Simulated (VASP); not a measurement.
Computed with modified Becke-Johnson potential (mBJ), VASP's LDA PAW potentials (set 64) (plane waves; VASP 6.6.1).

VASP input:

File POSCAR:
```
BAs
1
    3.2883848615     0.0000000000     0.0000000000
    0.0000000000     3.3554947566     0.0000000000
    0.0000000000     0.0000000000     4.7637903985
B As
2 2
Direct
  0.0000000000   0.0000000000   0.9989869124
  0.5000000000   0.5000000000   0.4989869124
  0.5000000000   0.0000000000   0.2510130876
  0.0000000000   0.5000000000   0.7510130876
```

### KPOINTS_OPT
```
k-points along high-symmetry lines
15
Line-mode
Reciprocal
  0.000000   0.000000   0.000000 ! GAMMA
  0.500000   0.500000   0.000000 ! S

  0.000000   0.000000   0.000000 ! GAMMA
  0.000000   0.000000   0.500000 ! Z

  0.000000   0.000000   0.000000 ! GAMMA
  0.500000   0.000000   0.000000 ! X

  0.000000   0.000000   0.000000 ! GAMMA
  0.000000   0.500000   0.000000 ! Y

  0.000000   0.000000   0.000000 ! GAMMA
  0.500000   0.000000   0.500000 ! U

  0.000000   0.000000   0.000000 ! GAMMA
  0.000000   0.500000   0.500000 ! T

  0.500000   0.500000   0.000000 ! S
  0.500000   0.500000   0.500000 ! R

  0.000000   0.000000   0.500000 ! Z
  0.500000   0.500000   0.500000 ! R
```

INCAR:
```
ALGO=Normal
EDIFF=1E-6
ENCUT=520
ISIF=0
ISMEAR=0
LASPH=T
LCHARG=F
LMAXMIX=4
LMIXTAU=T
LORBIT=11
LREAL=F
LWAVE=F
METAGGA=MBJ
NELM=200
PREC=Accurate
SIGMA=0.05
SYSTEM=BAs
```

### KPOINTS
```
kpoints
0
G
7 7 5
0 0 0
```

POTCAR, in this order: B As (LDA.64 set). Program: vasp_std. Read from the step before: WAVECAR.

Output

**OUTCAR**
```
 ion  position               nearest neighbor table
   1  0.000  0.000  0.999-   3 2.04   3 2.04   4 2.05   4 2.05
   2  0.500  0.500  0.499-   4 2.04   4 2.04   3 2.05   3 2.05
   3  0.500  0.000  0.251-   1 2.04   1 2.04   2 2.05   2 2.05
   4  0.000  0.500  0.751-   2 2.04   2 2.04   1 2.05   1 2.05
  LATTYP: Found a simple orthorhombic cell.
 ALAT       =     3.2883848615
 B/A-ratio  =     1.0204081633
 C/A-ratio  =     1.4486717946
 Subroutine PRICEL returns following result:
  LATTYP: Found a body centered orthorhombic cell.
 ALAT       =     3.2883848615
 B/A-ratio  =     1.0204081633
 C/A-ratio  =     1.4486717946
 Subroutine GETGRP returns: Found  4 space group operations
The static configuration has the point symmetry C_2v.
The dynamic configuration has the point symmetry C_2v.
 Subroutine INISYM returns: Found  4 space group operations
 Subroutine IBZKPT returns following result:
 Found     48 irreducible k-points:

 Following reciprocal coordinates:
            Coordinates               Weight
  0.000000  0.000000  0.000000      1.000000
  0.142857  0.000000  0.000000      2.000000
  0.285714  0.000000  0.000000      2.000000
  0.428571  0.000000  0.000000      2.000000
  0.000000  0.142857  0.000000      2.000000
  0.142857  0.142857  0.000000      4.000000
  0.285714  0.142857  0.000000      4.000000
  0.428571  0.142857  0.000000      4.000000
  0.000000  0.285714  0.000000      2.000000
  0.142857  0.285714  0.000000      4.000000
  0.285714  0.285714  0.000000      4.000000
  0.428571  0.285714  0.000000      4.000000
  0.000000  0.428571  0.000000      2.000000
  0.142857  0.428571  0.000000      4.000000
  0.285714  0.428571  0.000000      4.000000
  0.428571  0.428571  0.000000      4.000000
  0.000000  0.000000  0.200000      2.000000
  0.142857  0.000000  0.200000      4.000000
  0.285714  0.000000  0.200000      4.000000
  0.428571  0.000000  0.200000      4.000000
  0.000000  0.142857  0.200000      4.000000
  0.142857  0.142857  0.200000      8.000000
  0.285714  0.142857  0.200000      8.000000
  0.428571  0.142857  0.200000      8.000000
  0.000000  0.285714  0.200000      4.000000
  0.142857  0.285714  0.200000      8.000000
  0.285714  0.285714  0.200000      8.000000
  0.428571  0.285714  0.200000      8.000000
  0.000000  0.428571  0.200000      4.000000
  0.142857  0.428571  0.200000      8.000000
  0.285714  0.428571  0.200000      8.000000
  0.428571  0.428571  0.200000      8.000000
  0.000000  0.000000  0.400000      2.000000
  0.142857  0.000000  0.400000      4.000000
  0.285714  0.000000  0.400000      4.000000
  0.428571  0.000000  0.400000      4.000000
  0.000000  0.142857  0.400000      4.000000
  0.142857  0.142857  0.400000      8.000000
  0.285714  0.142857  0.400000      8.000000
  0.428571  0.142857  0.400000      8.000000
   k-points           NKPTS =     48   k-points in BZ     NKDIM =     48   number of bands    NBANDS=     12
   number of dos      NEDOS =    301   number of ions     NIONS =      4
   total plane-waves  NPLWV =  24192
   dimension x,y,z NGX =    24 NGY =   28 NGZ =   36
   dimension x,y,z NGXF=    48 NGYF=   56 NGZF=   72
   ions per type =               2   2
   PREC   = accura    normal or accurate (medium, high low for compatibility)
   ISTART =      1    job   : 0-new  1-cont  2-samecut
   ICHARG =      0    charge: 1-file 2-atom 10-const
   ISPIN  =      1    spin polarized calculation?
   LNONCOLLINEAR =      F non collinear calculations
   LSORBIT =      F    spin-orbit coupling
...
```

### OSZICAR
```
       N       E                     dE             d eps       ncg     rms          rms(c)
DAV:   1    -0.672646257563E+02   -0.67265E+02   -0.22397E+00  1152   0.172E+01    0.170E+00
DAV:   2    -0.674994056265E+02   -0.23478E+00   -0.20812E+00  1160   0.143E+01    0.371E+00
DAV:   3    -0.676398319650E+02   -0.14043E+00   -0.78725E-02  1500   0.188E+00    0.450E+00
DAV:   4    -0.672709573902E+02    0.36887E+00   -0.47211E-03  1340   0.766E-01    0.358E+00
DAV:   5    -0.665315258573E+02    0.73943E+00   -0.12558E-01  1316   0.244E+00    0.180E+00
DAV:   6    -0.661453607469E+02    0.38617E+00   -0.96515E-03  1292   0.784E-01    0.872E-01
DAV:   7    -0.660373798195E+02    0.10798E+00   -0.29455E-03  1400   0.543E-01    0.588E-01
DAV:   8    -0.661016225430E+02   -0.64243E-01   -0.72316E-03  1412   0.615E-01    0.331E-01
DAV:   9    -0.660873602771E+02    0.14262E-01   -0.20903E-03  1420   0.298E-01    0.656E-02
DAV:  10    -0.660785078401E+02    0.88524E-02   -0.11411E-04  1444   0.949E-02    0.156E-02
DAV:  11    -0.660801591253E+02   -0.16513E-02   -0.65170E-05  1248   0.781E-02    0.207E-02
DAV:  12    -0.660825770937E+02   -0.24180E-02   -0.69056E-05  1244   0.825E-02    0.161E-02
DAV:  13    -0.660811555246E+02    0.14216E-02   -0.21034E-05  1224   0.452E-02    0.168E-02
DAV:  14    -0.660824185906E+02   -0.12631E-02   -0.21536E-06   952   0.134E-02    0.103E-02
DAV:  15    -0.660841229178E+02   -0.17043E-02   -0.63031E-07   712   0.770E-03    0.211E-03
DAV:  16    -0.660840161746E+02    0.10674E-03   -0.23090E-07   672   0.531E-03    0.124E-03
DAV:  17    -0.660839009646E+02    0.11521E-03   -0.42170E-08   636   0.186E-03    0.319E-04
DAV:  18    -0.660837868766E+02    0.11409E-03   -0.10418E-08   628   0.794E-04    0.486E-05
DAV:  19    -0.660837342708E+02    0.52606E-04   -0.47160E-09   628   0.724E-04    0.546E-05
DAV:  20    -0.660837728979E+02   -0.38627E-04   -0.12822E-09   632   0.265E-04    0.182E-04
DAV:  21    -0.660837378362E+02    0.35062E-04   -0.26476E-10   616   0.166E-04    0.522E-05
DAV:  22    -0.660837393917E+02   -0.15555E-05   -0.99402E-11   620   0.878E-05    0.534E-05
DAV:  23    -0.660837310560E+02    0.83357E-05   -0.40232E-11   616   0.547E-05    0.223E-05
DAV:  24    -0.660837254501E+02    0.56059E-05   -0.93574E-12   624   0.250E-05    0.428E-06
DAV:  25    -0.660837262229E+02   -0.77284E-06   -0.23410E-12   608   0.130E-05
   1 F= -.66083726E+02 E0= -.66083726E+02  d E =-.477765E-17
       N       E                     dE             ncg
       N       E                     dE             ncg
       N       E                     dE             ncg
```

### OUTCAR
```
------------------------ aborting loop because EDIFF is reached ----------------------------------------
  volume of cell :       52.56
      direct lattice vectors                 reciprocal lattice vectors
     3.288384861  0.000000000  0.000000000     0.304100658  0.000000000  0.000000000
     0.000000000  3.355494757  0.000000000     0.000000000  0.298018645  0.000000000
     0.000000000  0.000000000  4.763790399     0.000000000  0.000000000  0.209916876
  FREE ENERGIE OF THE ION-ELECTRON SYSTEM (eV)
  ---------------------------------------------------
  free  energy   TOTEN  =       -66.0837262229 eV

  energy  without entropy=      -66.0837262229  energy(sigma->0) =      -66.08372622

     CMBJ =    1.0000

     CMBJA=   -0.0120

     CMBJB=    1.0230

     CMBJE=    0.5000

    CMBJ =    1.2161

 total charge

# of ion       s       p       d       tot
------------------------------------------
    1        0.681   1.205   0.000   1.886
    2        0.681   1.205   0.000   1.886
    3        1.189   1.735   0.109   3.033
    4        1.189   1.735   0.109   3.033
--------------------------------------------------
tot          3.740   5.879   0.219   9.839
```
(Selected blocks of OUTCAR.)

OUTCAR:
```
 val. band max:        6.7751563083   @ k =   0.0000   0.0000   0.0000

 cond. band min:       8.2882138545   @ k =   0.4286   0.4286   0.0000


 Fermi energy:         7.0527046215

 k-point     1 :       0.0000    0.0000    0.0000
  band No.  band energies     occupation
      1      -8.9725      2.00000
      2      -4.5995      2.00000
      3      -2.2246      2.00000
      4       2.4716      2.00000
      5       2.8037      2.00000
      6       6.5126      2.00000
      7       6.5676      2.00000
      8       6.7752      2.00000
      9       8.4804      0.00000
     10       8.9819      0.00000
     11      10.2744      0.00000
     12      10.4824      0.00000

 k-point     2 :       0.1429    0.0000    0.0000
  band No.  band energies     occupation
      1      -8.7335      2.00000
      2      -4.5274      2.00000
      3      -2.0839      2.00000
      4       1.7193      2.00000
      5       2.6792      2.00000
      6       5.2658      2.00000
      7       5.6839      2.00000
      8       6.4386      2.00000
      9       8.7180      0.00000
     10      10.5348      0.00000
     11      10.7751      0.00000
     12      10.7826      0.00000

 k-point     3 :       0.2857    0.0000    0.0000
  band No.  band energies     occupation
      1      -8.0302      2.00000
      2      -4.6482      2.00000
      3      -1.7089      2.00000
      4       0.6023      2.00000
      5       2.8692      2.00000
      6       3.2751      2.00000
      7       3.9724      2.00000
      8       5.9825      2.00000
      9       9.3469      0.00000
     10      11.2215      0.00000
     11      11.3080      0.00000
     12      12.0337      0.00000

 k-point     4 :       0.4286    0.0000    0.0000
  band No.  band energies     occupation
      1      -6.9214      2.00000
      2      -5.6007      2.00000
      3      -0.8500      2.00000
      4       0.7351      2.00000
      5       0.9583      2.00000
      6       2.2543      2.00000
...
```

mBJ is a potential without an energy functional, so only the levels count.

The compound is BAs in the zinc blende structure. This cell is a film held at an in-plane strain of -2 % and +0 %.
